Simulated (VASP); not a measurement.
These are modified Becke-Johnson potential (mBJ), VASP's PBE PAW potentials (set 64) (plane waves; VASP) values and carry that method's errors.

VASP input:

File POSCAR:
```
(GaAs)8(GaP)8
1
    3.9830111176     0.0000000000     0.0000000000
    0.0000000000     3.9830111176     0.0000000000
    0.0000000000     0.0000000000    44.8074569389
Ga As P
16 8 8
Direct
  0.0000000000   0.0000000000   0.9907394668
  0.5000000000   0.5000000000   0.0555349238
  0.0000000000   0.0000000000   0.1203858890
  0.5000000000   0.5000000000   0.1851882507
  0.0000000000   0.0000000000   0.2500000000
  0.5000000000   0.5000000000   0.3148117493
  0.0000000000   0.0000000000   0.3796141110
  0.5000000000   0.5000000000   0.4444650762
  0.0000000000   0.0000000000   0.5092605332
  0.5000000000   0.5000000000   0.5693411178
  0.0000000000   0.0000000000   0.6294560910
  0.5000000000   0.5000000000   0.6896630244
  0.0000000000   0.0000000000   0.7500000000
  0.5000000000   0.5000000000   0.8103369756
  0.0000000000   0.0000000000   0.8705439090
  0.5000000000   0.5000000000   0.9306588822
  0.5000000000   0.0000000000   0.0231456980
  0.0000000000   0.5000000000   0.0879290121
  0.5000000000   0.0000000000   0.1527615294
  0.0000000000   0.5000000000   0.2175710893
  0.5000000000   0.0000000000   0.2824289107
  0.0000000000   0.5000000000   0.3472384706
  0.5000000000   0.0000000000   0.4120709879
  0.0000000000   0.5000000000   0.4768543020
  0.5000000000   0.0000000000   0.5392825462
  0.0000000000   0.5000000000   0.5993974584
  0.5000000000   0.0000000000   0.6595529083
  0.0000000000   0.5000000000   0.7198177439
  0.5000000000   0.0000000000   0.7801822561
  0.0000000000   0.5000000000   0.8404470917
  0.5000000000   0.0000000000   0.9006025416
  0.0000000000   0.5000000000   0.9607174538
```

### INCAR
```
SYSTEM = (GaAs)8(GaP)8
PREC = Accurate
ENCUT = 400
EDIFF = 1E-6
NELM = 200
ALGO = Normal
LREAL = Auto
LASPH = .TRUE.
ISMEAR = 0
SIGMA = 0.05
METAGGA = MBJ
LMIXTAU = .TRUE.
LMAXMIX = 4
LWAVE = .FALSE.
LCHARG = .FALSE.
ISIF = 0
```

File KPOINTS:
```
Automatic mesh
0
Gamma
4 4 1
0 0 0
```

POTCAR, in this order: Ga_d As P (PBE.64 set). Program: vasp_std. Read from the step before: WAVECAR.

The resulting files:

File OSZICAR:
```
...
DAV:  74     0.281791473803E+04   -0.18344E-01   -0.67636E-05  2048   0.235E-02    0.168E-01
DAV:  75     0.281789182551E+04   -0.22913E-01   -0.21472E-04  2096   0.389E-02    0.159E-01
DAV:  76     0.281784551814E+04   -0.46307E-01   -0.14870E-04  2384   0.316E-02    0.130E-01
DAV:  77     0.281780734815E+04   -0.38170E-01   -0.95795E-05  2136   0.232E-02    0.978E-02
DAV:  78     0.281779028518E+04   -0.17063E-01   -0.24684E-05  2544   0.239E-02    0.887E-02
DAV:  79     0.281777367197E+04   -0.16613E-01   -0.57060E-06  1792   0.221E-02    0.705E-02
DAV:  80     0.281774249932E+04   -0.31173E-01   -0.24248E-05  2128   0.317E-02    0.425E-02
DAV:  81     0.281773484232E+04   -0.76570E-02   -0.12036E-05  2480   0.161E-02    0.381E-02
DAV:  82     0.281771099305E+04   -0.23849E-01   -0.15344E-05  1872   0.264E-02    0.341E-02
DAV:  83     0.281769666958E+04   -0.14323E-01   -0.69102E-06  2472   0.154E-02    0.401E-02
DAV:  84     0.281769124467E+04   -0.54249E-02   -0.35420E-06  1780   0.797E-03    0.431E-02
DAV:  85     0.281768708718E+04   -0.41575E-02   -0.11891E-06  1312   0.628E-03    0.462E-02
DAV:  86     0.281768041206E+04   -0.66751E-02   -0.61391E-07  1208   0.866E-03    0.526E-02
DAV:  87     0.281765717381E+04   -0.23238E-01   -0.76024E-06  2208   0.255E-02    0.749E-02
DAV:  88     0.281766260697E+04    0.54332E-02   -0.61742E-06  1912   0.953E-03    0.687E-02
DAV:  89     0.281766408193E+04    0.14750E-02   -0.63654E-07  1324   0.250E-03    0.681E-02
DAV:  90     0.281766596665E+04    0.18847E-02   -0.17940E-07  1148   0.223E-03    0.662E-02
DAV:  91     0.281766920867E+04    0.32420E-02   -0.70895E-07  1268   0.441E-03    0.620E-02
DAV:  92     0.281767340802E+04    0.41993E-02   -0.60494E-07  1228   0.759E-03    0.579E-02
DAV:  93     0.281767292317E+04   -0.48484E-03   -0.56206E-07  1228   0.493E-03    0.576E-02
DAV:  94     0.281767198972E+04   -0.93345E-03   -0.44604E-06  1640   0.903E-03    0.580E-02
DAV:  95     0.281767184744E+04   -0.14228E-03   -0.59073E-07  1172   0.202E-03    0.573E-02
DAV:  96     0.281767554176E+04    0.36943E-02   -0.16113E-06  1416   0.601E-03    0.540E-02
DAV:  97     0.281777836639E+04    0.10282E+00   -0.19172E-04  2144   0.182E-01    0.822E-02
DAV:  98     0.281776072089E+04   -0.17646E-01   -0.69300E-05  2456   0.265E-02    0.466E-02
DAV:  99     0.281775684550E+04   -0.38754E-02   -0.29088E-05  1952   0.275E-02    0.394E-02
DAV: 100     0.281775330951E+04   -0.35360E-02   -0.70126E-06  2064   0.124E-02    0.338E-02
DAV: 101     0.281773905748E+04   -0.14252E-01   -0.33457E-06  1656   0.840E-03    0.161E-02
DAV: 102     0.281773233126E+04   -0.67262E-02   -0.15689E-05  1632   0.115E-02    0.116E-02
DAV: 103     0.281773109708E+04   -0.12342E-02   -0.39038E-06  1920   0.575E-03    0.131E-02
DAV: 104     0.281773012946E+04   -0.96762E-03   -0.13223E-06  1344   0.281E-03    0.128E-02
DAV: 105     0.281772996334E+04   -0.16612E-03   -0.30535E-07  1092   0.277E-03    0.129E-02
DAV: 106     0.281773287447E+04    0.29111E-02   -0.12325E-06  1408   0.337E-03    0.151E-02
DAV: 107     0.281772678860E+04   -0.60859E-02   -0.49594E-06  1600   0.500E-03    0.863E-03
DAV: 108     0.281772237596E+04   -0.44126E-02   -0.10293E-05  1752   0.492E-03    0.738E-03
DAV: 109     0.281771585361E+04   -0.65223E-02   -0.12565E-05  1688   0.594E-03    0.497E-03
DAV: 110     0.281771239167E+04   -0.34619E-02   -0.38988E-06  1832   0.470E-03    0.533E-03
DAV: 111     0.281770983181E+04   -0.25599E-02   -0.47321E-07  1164   0.261E-03    0.334E-03
DAV: 112     0.281770396252E+04   -0.58693E-02   -0.23789E-06  1552   0.412E-03    0.235E-03
DAV: 113     0.281770138176E+04   -0.25808E-02   -0.79679E-07  1164   0.331E-03    0.334E-03
DAV: 114     0.281769822227E+04   -0.31595E-02   -0.11882E-06  1472   0.278E-03    0.574E-03
DAV: 115     0.281769927517E+04    0.10529E-02   -0.65664E-07  1264   0.275E-03    0.398E-03
DAV: 116     0.281769789870E+04   -0.13765E-02   -0.13378E-07  1108   0.156E-03    0.544E-03
DAV: 117     0.281769710486E+04   -0.79384E-03   -0.12617E-07  1104   0.113E-03    0.615E-03
DAV: 118     0.281769714391E+04    0.39051E-04   -0.36343E-07  1220   0.119E-03    0.666E-03
DAV: 119     0.281769985035E+04    0.27064E-02   -0.32406E-06  1656   0.271E-03    0.507E-03
DAV: 120     0.281770113883E+04    0.12885E-02   -0.10113E-06  1424   0.172E-03    0.512E-03
DAV: 121     0.281770204384E+04    0.90501E-03   -0.38302E-07  1136   0.138E-03    0.524E-03
DAV: 122     0.281770418621E+04    0.21424E-02   -0.24379E-07  1080   0.219E-03    0.346E-03
DAV: 123     0.281770561858E+04    0.14324E-02   -0.15550E-07  1080   0.139E-03    0.210E-03
DAV: 124     0.281770611636E+04    0.49778E-03   -0.20530E-07  1080   0.119E-03    0.208E-03
DAV: 125     0.281770529168E+04   -0.82468E-03   -0.14749E-07  1080   0.137E-03    0.313E-03
DAV: 126     0.281770633194E+04    0.10403E-02   -0.33607E-08  1080   0.767E-04    0.204E-03
DAV: 127     0.281770646702E+04    0.13508E-03   -0.53943E-08  1080   0.647E-04    0.194E-03
DAV: 128     0.281770654693E+04    0.79916E-04   -0.44189E-08  1080   0.460E-04    0.173E-03
DAV: 129     0.281770746692E+04    0.91998E-03   -0.26685E-08  1080   0.691E-04    0.645E-04
DAV: 130     0.281770785882E+04    0.39191E-03   -0.47161E-08  1080   0.622E-04    0.283E-04
DAV: 131     0.281770757014E+04   -0.28868E-03   -0.97281E-08  1080   0.554E-04    0.354E-04
DAV: 132     0.281770725632E+04   -0.31382E-03   -0.20613E-07  1080   0.806E-04    0.344E-04
DAV: 133     0.281770706488E+04   -0.19144E-03   -0.15015E-07  1080   0.863E-04    0.200E-04
DAV: 134     0.281770735233E+04    0.28745E-03   -0.50522E-08  1080   0.752E-04    0.270E-04
DAV: 135     0.281770710144E+04   -0.25090E-03   -0.43264E-08  1080   0.443E-04    0.119E-04
DAV: 136     0.281770703047E+04   -0.70963E-04   -0.22119E-08  1080   0.399E-04    0.170E-04
DAV: 137     0.281770700269E+04   -0.27780E-04   -0.15797E-08  1080   0.264E-04    0.220E-04
DAV: 138     0.281770711509E+04    0.11240E-03   -0.68206E-09  1080   0.260E-04    0.366E-04
DAV: 139     0.281770706760E+04   -0.47487E-04   -0.24745E-09  1080   0.133E-04    0.315E-04
DAV: 140     0.281770705651E+04   -0.11089E-04   -0.13282E-09  1080   0.933E-05    0.318E-04
DAV: 141     0.281770696969E+04   -0.86828E-04   -0.90545E-10  1080   0.781E-05    0.233E-04
DAV: 142     0.281770692715E+04   -0.42536E-04   -0.12635E-09  1080   0.914E-05    0.225E-04
DAV: 143     0.281770690314E+04   -0.24007E-04   -0.62819E-10  1080   0.811E-05    0.202E-04
DAV: 144     0.281770680698E+04   -0.96164E-04   -0.71253E-10  1080   0.680E-05    0.119E-04
DAV: 145     0.281770677424E+04   -0.32741E-04   -0.10546E-09  1080   0.843E-05    0.833E-05
DAV: 146     0.281770675892E+04   -0.15322E-04   -0.39218E-10  1080   0.563E-05    0.718E-05
DAV: 147     0.281770673681E+04   -0.22106E-04   -0.53813E-10  1080   0.455E-05    0.444E-05
DAV: 148     0.281770676665E+04    0.29835E-04   -0.10314E-09  1080   0.556E-05    0.585E-05
DAV: 149     0.281770677774E+04    0.11093E-04   -0.15776E-09  1080   0.662E-05    0.343E-05
DAV: 150     0.281770677653E+04   -0.12042E-05   -0.99436E-10  1080   0.687E-05    0.822E-06
DAV: 151     0.281770678001E+04    0.34769E-05   -0.92234E-10  1080   0.600E-05    0.110E-05
DAV: 152     0.281770680013E+04    0.20119E-04   -0.93687E-10  1080   0.591E-05    0.118E-05
DAV: 153     0.281770680307E+04    0.29392E-05   -0.34971E-10  1080   0.549E-05    0.190E-05
DAV: 154     0.281770683048E+04    0.27410E-04   -0.60965E-10  1064   0.391E-05    0.660E-06
DAV: 155     0.281770684149E+04    0.11008E-04   -0.19561E-10  1080   0.428E-05    0.104E-05
DAV: 156     0.281770684524E+04    0.37564E-05   -0.18030E-10  1080   0.291E-05    0.157E-05
DAV: 157     0.281770686142E+04    0.16175E-04   -0.38377E-11  1080   0.241E-05    0.299E-06
DAV: 158     0.281770686625E+04    0.48356E-05   -0.56095E-11  1072   0.168E-05    0.427E-06
DAV: 159     0.281770686977E+04    0.35177E-05    0.78341E-12  1080   0.163E-05    0.151E-06
DAV: 160     0.281770687292E+04    0.31453E-05   -0.33299E-11  1064   0.106E-05    0.193E-06
DAV: 161     0.281770687553E+04    0.26137E-05   -0.24798E-11  1080   0.765E-06    0.382E-06
DAV: 162     0.281770687459E+04   -0.94438E-06   -0.62909E-12  1080   0.457E-06
   1 F= 0.28177069E+04 E0= 0.28177069E+04  d E =-.319780E-13
```

OUTCAR:
```
------------------------ aborting loop because EDIFF is reached ----------------------------------------
  volume of cell :      710.84
      direct lattice vectors                 reciprocal lattice vectors
     3.983011118  0.000000000  0.000000000     0.251066334  0.000000000  0.000000000
     0.000000000  3.983011118  0.000000000     0.000000000  0.251066334  0.000000000
     0.000000000  0.000000000 44.807456939     0.000000000  0.000000000  0.022317714
 POSITION                                       TOTAL-FORCE (eV/Angst)
 -----------------------------------------------------------------------------------
      0.00000      0.00000     44.39252         0.000000      0.000000      0.301444
      1.99151      1.99151      2.48838         0.000000      0.000000     -0.006719
      0.00000      0.00000      5.39419         0.000000      0.000000     -0.022795
      1.99151      1.99151      8.29781         0.000000      0.000000     -0.014930
      0.00000      0.00000     11.20186         0.000000      0.000000     -0.000000
      1.99151      1.99151     14.10591         0.000000      0.000000      0.014930
      0.00000      0.00000     17.00954         0.000000      0.000000      0.022795
      1.99151      1.99151     19.91535         0.000000      0.000000      0.006719
      0.00000      0.00000     22.81867         0.000000      0.000000     -0.301444
      1.99151      1.99151     25.51073         0.000000      0.000000      0.014745
      0.00000      0.00000     28.20433         0.000000      0.000000      0.023827
      1.99151      1.99151     30.90205         0.000000      0.000000      0.001777
      0.00000      0.00000     33.60559         0.000000      0.000000     -0.000000
      1.99151      1.99151     36.30914         0.000000      0.000000     -0.001777
      0.00000      0.00000     39.00686         0.000000      0.000000     -0.023827
      1.99151      1.99151     41.70046         0.000000      0.000000     -0.014745
      1.99151      0.00000      1.03710         0.000000      0.000000     -0.041189
      0.00000      1.99151      3.93988         0.000000      0.000000      0.000294
      1.99151      0.00000      6.84486         0.000000      0.000000     -0.015132
      0.00000      1.99151      9.74881         0.000000      0.000000     -0.005471
      1.99151      0.00000     12.65492         0.000000      0.000000      0.005471
      0.00000      1.99151     15.55887         0.000000      0.000000      0.015132
      1.99151      0.00000     18.46385         0.000000      0.000000     -0.000294
      0.00000      1.99151     21.36663         0.000000      0.000000      0.041189
      1.99151      0.00000     24.16388         0.000000      0.000000      0.066353
      0.00000      1.99151     26.85748         0.000000      0.000000      0.007070
      1.99151      0.00000     29.55289         0.000000      0.000000      0.006433
      0.00000      1.99151     32.25320         0.000000      0.000000      0.006495
      1.99151      0.00000     34.95798         0.000000      0.000000     -0.006495
      0.00000      1.99151     37.65830         0.000000      0.000000     -0.006433
      1.99151      0.00000     40.35371         0.000000      0.000000     -0.007070
      0.00000      1.99151     43.04731         0.000000      0.000000     -0.066353
 -----------------------------------------------------------------------------------
    total drift:                                0.000000      0.000000      0.000000
  FREE ENERGIE OF THE ION-ELECTRON SYSTEM (eV)
  ---------------------------------------------------
  free  energy   TOTEN  =      2817.7068745861 eV

  energy  without entropy=     2817.7068745861  energy(sigma->0) =     2817.70687459

     CMBJ =    1.0000

     CMBJA=   -0.0120

     CMBJB=    1.0230

     CMBJE=    0.5000

    CMBJ =    1.2264
```
(Selected blocks of OUTCAR.)

File OUTCAR:
```
 val. band max:        4.0793414238   @ k =   0.0000   0.0000   0.0000

 cond. band min:       5.7279068033   @ k =   0.0000   0.0000   0.0000


 Fermi energy:         4.3314625825

 k-point     1 :       0.0000    0.0000    0.0000
  band No.  band energies     occupation
      1     -11.0328      2.00000
      2     -11.0277      2.00000
      3     -11.0139      2.00000
      4     -10.9995      2.00000
      5     -10.9827      2.00000
      6     -10.9681      2.00000
      7     -10.9630      2.00000
      8     -10.9544      2.00000
      9     -10.9533      2.00000
     10     -10.9440      2.00000
     11     -10.9440      2.00000
     12     -10.9420      2.00000
     13     -10.9414      2.00000
     14     -10.9414      2.00000
     15     -10.9383      2.00000
     16     -10.9324      2.00000
     17     -10.9324      2.00000
     18     -10.9306      2.00000
     19     -10.9237      2.00000
     20     -10.9237      2.00000
     21     -10.9177      2.00000
     22     -10.9137      2.00000
     23     -10.9137      2.00000
     24     -10.9045      2.00000
     25     -10.9045      2.00000
     26     -10.9025      2.00000
     27     -10.8948      2.00000
     28     -10.8948      2.00000
     29     -10.8896      2.00000
     30     -10.8896      2.00000
     31     -10.8885      2.00000
     32     -10.8858      2.00000
     33     -10.8858      2.00000
     34     -10.8797      2.00000
     35     -10.8738      2.00000
     36     -10.8738      2.00000
     37     -10.8676      2.00000
     38     -10.8676      2.00000
     39     -10.8607      2.00000
     40     -10.8607      2.00000
     41     -10.8533      2.00000
     42     -10.8533      2.00000
     43     -10.8482      2.00000
     44     -10.8471      2.00000
     45     -10.8457      2.00000
     46     -10.8457      2.00000
     47     -10.8406      2.00000
     48     -10.8388      2.00000
     49     -10.8388      2.00000
     50     -10.8358      2.00000
     51     -10.8356      2.00000
...
```

mBJ is a potential without an energy functional, so only the levels count.

The cell is a stack of two materials on one in-plane lattice. The cell's shape comes from a PBE relaxation.
